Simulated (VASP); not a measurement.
# Na4HgP2 (P1) in VASP: notebook

Runs on Na4HgP2. Level: PBE. Tasks: single point.

Program: VASP 6.6.1. These are calculated values, not measurements. Logs are shortened: lines on timing, memory, paths and dates and some standing lists are left out, and cuts for length are marked.

### 1 The cell of the first run

The typed cell holds 7 atoms: a = 4.980 Å, b = 5.001 Å, c = 9.075 Å, α = 106.48°, β = 91.46°, γ = 119.21°.

### 2 Single point, PBE, collinear spin

File INCAR:

```
ALGO = Normal ; EDIFF = 1E-6
ENCUT = 520 ; GGA = PE
ISIF = 2 ; ISMEAR = -1
ISPIN = 2 ; LASPH = T
LCHARG = F ; LORBIT = 11
LREAL = F ; LWAVE = F
MAGMOM = 0 0 0 0 0 0 0.3 ; NBANDS = 38
NELECT = 49.0 ; NELM = 150
PREC = Accurate ; SIGMA = 0.0962
```

File KPOINTS:

```
k-points
0
Gamma
  4 5 2
```

File POSCAR:

```
Na4HgP2
1.0
    4.9791040000      0.0277460000     -0.0580050000
   -2.4655230000      4.3509330000     -0.0145790000
   -0.1142650000     -2.9951030000      8.5658960000
Na Hg P
4 1 2
Direct
    0.2193090000      0.4208380000      0.5957040000
    0.7178250000      0.5228600000      0.3847390000
    0.4301820000      0.7615550000      0.2396120000
    0.6123080000      0.1781570000      0.7895530000
    0.9620940000      0.0248320000      0.0286040000
    0.0766590000      0.1907830000      0.3014970000
    0.9524920000      0.8021760000      0.7102020000
```

Potentials or basis: VASP PAW PBE potentials, release 64 (Na_pv, Hg, P).

Launch:

```sh
cat potpaw_PBE.64/Na_pv/POTCAR potpaw_PBE.64/Hg/POTCAR potpaw_PBE.64/P/POTCAR > POTCAR
mpirun -np 1 vasp_std > vasp.out
```

OUTCAR:

```text
EDIFF = 1E-6
   ENCUT = 520
   GGA = PE
   ISIF = 2
   ISMEAR = -1
   ISPIN = 2
   LASPH = T
   LORBIT = 11
   LREAL = F
   NELECT = 49.0
   NELM = 150
   PREC = Accurate

 ion  position               nearest neighbor table
   1  0.219  0.421  0.596-   6 2.51   7 2.81
   2  0.718  0.523  0.385-   6 2.74   3 2.77   7 2.82
   3  0.430  0.762  0.240-   6 2.76   2 2.77   6 2.79   5 3.17   5 3.27
   4  0.612  0.178  0.790-   7 2.82   5 3.22
   5  0.962  0.025  0.029-   6 2.33   7 2.78   3 3.17   4 3.22   3 3.27
   6  0.077  0.191  0.301-   5 2.33   1 2.51   2 2.74   3 2.76   3 2.79
   7  0.952  0.802  0.710-   5 2.78   1 2.81   4 2.82   2 2.82

  LATTYP: Found a triclinic cell.
 ALAT       =     4.9795191599
 B/A-ratio  =     1.0043064731
 C/A-ratio  =     1.7940478966
 COS(alpha) =     0.0004375115
 COS(beta)  =     0.2583410951
 COS(gamma) =     0.4880867850

  Lattice vectors:

 A1 = (  -4.9791040000,  -0.0277460000,   0.0580050000)
 A2 = (  -2.4655230000,   4.3509330000,  -0.0145790000)
 A3 = (  -2.3993160000,  -1.3835760000,  -8.4933120000)

Analysis of symmetry for initial positions (statically):
=====================================================================
 Subroutine PRICEL returns:
 Original cell was already a primitive cell.

 Routine SETGRP: Setting up the symmetry group for a
 triclinic supercell.

 Subroutine GETGRP returns: Found  1 space group operations
 (whereof  1 operations were pure point group operations)
 out of a pool of  2 trial point group operations.

The static configuration has the point symmetry C_1 .

Analysis of symmetry for dynamics (positions and initial velocities):
=====================================================================
 Subroutine PRICEL returns:
 Original cell was already a primitive cell.

 Routine SETGRP: Setting up the symmetry group for a
 triclinic supercell.

 Subroutine GETGRP returns: Found  1 space group operations
 (whereof  1 operations were pure point group operations)
 out of a pool of  2 trial point group operations.

The dynamic configuration has the point symmetry C_1 .

Analysis of structural, dynamic, and magnetic symmetry:
=====================================================================
 Subroutine PRICEL returns:
 Original cell was already a primitive cell.

 Routine SETGRP: Setting up the symmetry group for a
 triclinic supercell.

 Subroutine GETGRP returns: Found  1 space group operations
 (whereof  1 operations were pure point group operations)
 out of a pool of  2 trial point group operations.

The overall configuration has the point symmetry C_1 .

 Subroutine INISYM returns: Found  1 space group operations
 (whereof  1 operations are pure point group operations),
 and found     1 'primitive' translations

----------------------------------------------------------------------------------------

                                     Primitive cell

  volume of cell :     185.4808

  direct lattice vectors                    reciprocal lattice vectors
     4.979104000  0.027746000 -0.058005000     0.200699828  0.113872025  0.042493092
    -2.465523000  4.350933000 -0.014579000    -0.000344717  0.229909772  0.080384359
    -0.114265000 -2.995103000  8.565896000     0.001358476  0.001162400  0.117166580

  length of vectors
     4.979519160  5.000963325  9.075145881     0.234633591  0.243557524  0.117180220

  position of ions in fractional coordinates (direct lattice)
     0.219309000  0.420838000  0.595704000
     0.717825000  0.522860000  0.384739000
     0.430182000  0.761555000  0.239612000
     0.612308000  0.178157000  0.789553000
     0.962094000  0.024832000  0.028604000
     0.076659000  0.190783000  0.301497000
     0.952492000  0.802176000  0.710202000

  ion indices of the primitive-cell ions
   primitive index   ion index
                 1           1
                 2           2
                 3           3
                 4           4
                 5           5
                 6           6
[... 34 lines left out ...]
  0.250000  0.200000 -0.000000      2.000000
  0.500000  0.200000 -0.000000      2.000000
[... 14 lines left out ...]
  0.500000  0.400000  0.500000      2.000000
 -0.250000  0.400000  0.500000      2.000000
   k-points           NKPTS =     22   k-points in BZ     NKDIM =     22   number of bands    NBANDS=     38
   number of dos      NEDOS =    301   number of ions     NIONS =      7
   total plane-waves  NPLWV = 112000
   dimension x,y,z NGX =    40 NGY =   40 NGZ =   70
   dimension x,y,z NGXF=    80 NGYF=   80 NGZF=  140
   ions per type =               4   1   2
   NGX,Y,Z   is equivalent  to a cutoff of  13.35, 13.30, 12.82 a.u.
   NGXF,Y,Z  is equivalent  to a cutoff of  26.71, 26.59, 25.65 a.u.
 SYSTEM =  unknown system
   PREC   = accura    normal or accurate (medium, high low for compatibility)
   ISTART =      0    job   : 0-new  1-cont  2-samecut
   ICHARG =      2    charge: 1-file 2-atom 10-const
   ISPIN  =      2    spin polarized calculation?
   LNONCOLLINEAR =      F non collinear calculations
   LSORBIT =      F    spin-orbit coupling
   LASPH  =      T    aspherical Exc in radial PAW
   ENCUT  =  520.0 eV  38.22 Ry    6.18 a.u.   9.26  9.30 16.87*2*pi/ulx,y,z
   NELM   =    150;   NELMIN=  2; NELMDL= -5     # of ELM steps
   EDIFF  = 0.1E-05   stopping-criterion for ELM
   LREAL  =      F    real-space projection
   EDIFFG = 0.1E-04   stopping-criterion for IOM
   NSW    =      0    number of steps for IOM
   IBRION =     -1    ionic relax: 0-MD 1-quasi-New 2-CG
   NFREE  =      0    steps in history (QN), initial steepest desc. (CG)
   ISIF   =      2    stress and relaxation
   ISYM   =      2    0-nonsym 1-usesym 2-fastsym
   POTIM  = 0.5000    time-step for ionic-motion
   TEBEG  =    0.0;   TEEND  =   0.0 temperature during run
   PSTRESS=    0.0 pullay stress
   NELECT =      49.0000    total number of electrons
   NUPDOWN=      -1.0000    fix difference up-down
   EMIN   =  10.00;   EMAX   =-10.00  energy-range for DOS
   EFERMI =   0.00;   METHOD = LEGACY
   ISMEAR =    -1;   SIGMA  =   0.10  broadening in eV -4-tet -1-fermi 0-gaus
   EFERMI_NEDOS =   21; number of points for ismear=-14 and -15
   IALGO  =     38    algorithm
   IMIX   =      4    mixing-type and parameters
     AMIX     =   0.40;   BMIX     =  1.00
     AMIX_MAG =   1.60;   BMIX_MAG =  1.00
  volume/ion in A,a.u.               =      26.50       178.81
  Fermi-wavevector in a.u.,A,eV,Ry     =   1.050446  1.985056 15.013176  1.103437
  Thomas-Fermi vector in A             =   2.185450
   LORBIT       =     11    0 simple, 1 ext, 2 COOP (PROOUT), +10 PAW based schemes
   GGA     = PE    functional components
   LHFCALC =     F    Hartree Fock is set to
   AEXX    =    0.0000 exact exchange contribution
   IVDW    =     0    specifies the selected vdW correction
   LEPSILON=     F    determine dielectric tensor
   LRPA    =     F    only Hartree local field effects (RPA)
 spin polarized calculation
  energy-cutoff  :      520.00
  volume of cell :      185.48
 maximum number of plane-waves:      5008
 NGX is ok and might be reduce to    40
   NGX = 19   NGY = 19   NGZ = 33

 number of electron      48.9999988 magnetization       0.4874230

 Free energy of the ion-electron system (eV)
  ---------------------------------------------------
  ext. energy  EPLUGINS =         0.00000000
  ---------------------------------------------------
  free energy    TOTEN  =       -18.72033236 eV

  energy without entropy =      -18.60942869  energy(sigma->0) =      -18.66488053

 E-fermi :   0.6301     XC(G=0):  -7.6280

 val. band max:        0.6201591423   @ k =  -0.0000   0.0000   0.5000
 cond. band min:       0.6327735586   @ k =  -0.0000   0.4000   0.5000
 fundamental gap:      0.0126144164
 Fermi energy:         0.6301339437

 spin component 1

 k-point     1 :       0.0000    0.0000    0.0000
  band No.  band energies     occupation
      1     -22.5762      1.00000
      2     -22.5454      1.00000
      3     -22.4830      1.00000
      4     -22.4185      1.00000
      5     -22.3777      1.00000
      6     -22.3654      1.00000
[... 847 lines left out ...]
     35       8.3030      0.00000
     36       8.6008      0.00000
 Fermi energy:         0.6301339437

 spin component 2

 k-point     1 :       0.0000    0.0000    0.0000
  band No.  band energies     occupation
      1     -22.5759      1.00000
      2     -22.5452      1.00000
      3     -22.4822      1.00000
      4     -22.4180      1.00000
      5     -22.3741      1.00000
      6     -22.3596      1.00000
[... 847 lines left out ...]
     35       8.3975      0.00000
     36       8.6499      0.00000
 [bands above 36 left out]

------------------------ aborting loop because EDIFF is reached ----------------------------------------

  FORCE on cell =-STRESS in cart. coord.  units (eV):
  Direction    XX          YY          ZZ          XY          YZ          ZX
  --------------------------------------------------------------------------------------
  -------------------------------------------------------------------------------------
  Total       -2.9149436     -3.0857291     -3.7374667      0.2869927      0.2009006      1.4421579
  in kB      -25.1791855    -26.6544246    -32.2841122      2.4790331      1.7353728     12.4573114
  external PRESSURE =     -28.0392408 kB  Pullay stress =       0.0000000 kB

 VOLUME and BASIS-vectors are now :
 -----------------------------------------------------------------------------
  energy-cutoff  :      520.00
  volume of cell :      185.48
      direct lattice vectors                 reciprocal lattice vectors
     4.979104000  0.027746000 -0.058005000     0.200699828  0.113872025  0.042493092
    -2.465523000  4.350933000 -0.014579000    -0.000344717  0.229909772  0.080384359
    -0.114265000 -2.995103000  8.565896000     0.001358476  0.001162400  0.117166580

 POSITION                                       TOTAL-FORCE (eV/Angst)
 -----------------------------------------------------------------------------------
     -0.01369      0.05293      5.08388         0.187979     -0.290048      0.999923
      2.24104      1.14251      3.24637         0.701168      0.234843     -0.005524
      0.23691      2.60775      2.01644        -0.649536      0.414656     -0.220669
      2.51928     -1.57265      6.72511         0.113971      0.234341      0.116597
      4.72587      0.04906      0.18885         0.728781     -0.167395     -2.028578
     -0.12314     -0.07080      2.57536        -0.188599     -0.509689     -0.424597
      2.68362      1.38951      6.01657        -0.893763      0.083293      1.562847
 -----------------------------------------------------------------------------------
    total drift:                               -0.000186     -0.000283     -0.000333

  FREE ENERGIE OF THE ION-ELECTRON SYSTEM (eV)
  ---------------------------------------------------
  free  energy   TOTEN  =       -18.7203323590 eV

  energy  without entropy=      -18.6094286947  energy(sigma->0) =      -18.66488053

 total charge

# of ion       s       p       d       tot
------------------------------------------
    1        0.073   5.987   0.000   6.060
    2        0.073   5.985   0.000   6.058
    3        0.072   5.980   0.000   6.052
    4        0.063   5.972   0.000   6.035
    5        0.866   0.328   9.276  10.470
    6        1.049   1.438   0.000   2.487
    7        1.064   1.335   0.000   2.399
--------------------------------------------------
tot          3.261  27.024   9.276  39.561

 magnetization (x)

# of ion       s       p       d       tot
------------------------------------------
    1       -0.001   0.002   0.000   0.001
    2        0.000   0.000   0.000   0.001
    3        0.000   0.000   0.000   0.001
    4       -0.001   0.004   0.000   0.002
    5       -0.002  -0.004   0.006   0.000
    6        0.000   0.006   0.000   0.006
    7        0.005   0.185   0.000   0.190
--------------------------------------------------
tot          0.000   0.194   0.006   0.200
```

Wall time 2.7 min (1 thread of Intel Xeon 6975P-C (Granite Rapids), shared host); peak memory 0.54 GiB.

Results:

- Free energy: -18.7203 eV
- Largest force: 2.162 eV/Å
- Net moment: 0.49 μB per cell
- Site moments: Na +0.00; Hg +0.00; P +0.01, +0.19 μB
- Valence electrons inside the program's atomic spheres: Na 6.06, 6.05, 6.04 (each value once); Hg 10.47; P 2.49, 2.40

Forces on the atoms (eV/Å):
```
Na   0.188 -0.290  1.000
Na   0.701  0.235 -0.006
Na  -0.650  0.415 -0.221
Na   0.114  0.234  0.117
Hg   0.729 -0.167 -2.029
P   -0.189 -0.510 -0.425
P   -0.894  0.083  1.563
```

Levels at points of the mesh, in eV from the Fermi level:
Spin up:
```
           k point  band 21  band 22  band 23  band 24  band 25  band 26  band 27  band 28  band 29  band 30
(0.00, 0.00, 0.00)    -0.74    -0.34    -0.22    -0.09     0.02     1.28     3.57     3.79     4.88     5.11
(0.50, 0.00, 0.00)    -1.94    -1.06    -0.61    -0.41    -0.26     1.72     2.29     4.04     4.33     4.70
(0.00, 0.00, 0.50)    -1.64    -0.42    -0.35    -0.01     0.19     2.66     2.91     3.45     4.85     5.08
(0.50, 0.00, 0.50)    -1.70    -1.51    -1.04    -0.66     0.04     2.19     3.10     3.57     4.22     4.48
```
Spin down:
| k point | band 22 | band 23 | band 24 | band 25 | band 26 | band 27 |
| --- | --- | --- | --- | --- | --- | --- |
| (0.00, 0.00, 0.00) | -0.26 | -0.03 | 0.20 | 0.33 | 1.34 | 3.59 |
| (0.50, 0.00, 0.00) | -0.87 | -0.50 | -0.26 | 0.04 | 1.73 | 2.34 |
| (0.00, 0.00, 0.50) | -0.31 | -0.15 | 0.29 | 0.47 | 2.71 | 2.95 |
| (0.50, 0.00, 0.50) | -1.41 | -0.87 | -0.48 | 0.31 | 2.24 | 3.15 |

Caveat: the k points lie up to 0.37 Å⁻¹ apart; the cell carries a net charge on a neutralising background, which shifts energy and pressure; the cell is charged against a uniform background, so pressure and absolute levels hang on convention; a moment this small can come from the mesh or the smearing; spin-orbit coupling is left out, which moves the levels of the heavy elements; forces of over 1 eV/Å act on the atoms, so gaps and moduli don't describe the material at rest.

### 3 Single point, PBE, collinear spin

File INCAR:

```
SYSTEM = Na4HgP2
PREC = Accurate
ENCUT = 520
EDIFF = 1E-7
ISMEAR = -1
SIGMA = 0.0962
LREAL = .False.
LASPH = .True.
NELM = 150
ALGO = Normal
ISIF = 2
LWAVE = .False.
LCHARG = .False.
ISPIN = 2
MAGMOM = 0 0 0 0 0 0 0.3
LORBIT = 11
GGA = PE
NBANDS = 38
NELECT = 49.0
```

File KPOINTS:

```
regular mesh
0
Gamma
  4 5 2
  0 0 0
```

POSCAR is that of step 2.

Potentials or basis: VASP PAW PBE potentials, release 64 (Na_pv, Hg, P).

Launch:

```sh
cat potpaw_PBE.64/Na_pv/POTCAR potpaw_PBE.64/Hg/POTCAR potpaw_PBE.64/P/POTCAR > POTCAR
mpirun -np 1 vasp_std > vasp.out
```

Run time: 3.2 min. Hardware: 1 thread of Intel Xeon 6975P-C (Granite Rapids), shared host; peak memory 0.54 GiB.

It converged, with:

```
Free energy                                           : -18.7203 eV
Largest force                                         : 2.162 eV/Å
Net moment                                            : 0.49 μB per cell
Site moments                                          : Na +0.00; Hg +0.00; P +0.01, +0.19 μB
Valence electrons inside the program's atomic spheres : Na 6.06, 6.05, 6.04 (each value once); Hg 10.47; P 2.49, 2.40
```

Forces in eV/Å, atoms in the order of the input:
```
Na   0.188 -0.290  1.000
Na   0.701  0.235 -0.005
Na  -0.650  0.415 -0.221
Na   0.114  0.234  0.117
Hg   0.729 -0.167 -2.028
P   -0.189 -0.510 -0.425
P   -0.894  0.083  1.563
```

Levels at points of the mesh, in eV from the Fermi level:
Spin up:
```
           k point  band 21  band 22  band 23  band 24  band 25  band 26  band 27  band 28  band 29  band 30
(0.00, 0.00, 0.00)    -0.74    -0.34    -0.22    -0.09     0.02     1.28     3.57     3.78     4.88     5.11
(0.50, 0.00, 0.00)    -1.94    -1.06    -0.61    -0.41    -0.26     1.72     2.29     4.04     4.33     4.70
(0.00, 0.00, 0.50)    -1.64    -0.42    -0.35    -0.01     0.19     2.66     2.91     3.45     4.85     5.08
(0.50, 0.00, 0.50)    -1.70    -1.51    -1.04    -0.66     0.04     2.19     3.10     3.57     4.22     4.48
```
Spin down:
| k point | band 22 | band 23 | band 24 | band 25 | band 26 | band 27 |
| --- | --- | --- | --- | --- | --- | --- |
| (0.00, 0.00, 0.00) | -0.26 | -0.03 | 0.20 | 0.33 | 1.34 | 3.59 |
| (0.50, 0.00, 0.00) | -0.86 | -0.50 | -0.26 | 0.04 | 1.73 | 2.34 |
| (0.00, 0.00, 0.50) | -0.31 | -0.15 | 0.29 | 0.47 | 2.71 | 2.95 |
| (0.50, 0.00, 0.50) | -1.41 | -0.87 | -0.48 | 0.31 | 2.24 | 3.15 |

Caveat: the k points lie up to 0.37 Å⁻¹ apart; the cell carries a net charge on a neutralising background, which shifts energy and pressure; the cell is charged against a uniform background, so pressure and absolute levels hang on convention; a moment this small can come from the mesh or the smearing; spin-orbit coupling is left out, which moves the levels of the heavy elements; forces of over 1 eV/Å act on the atoms, so gaps and moduli don't describe the material at rest.
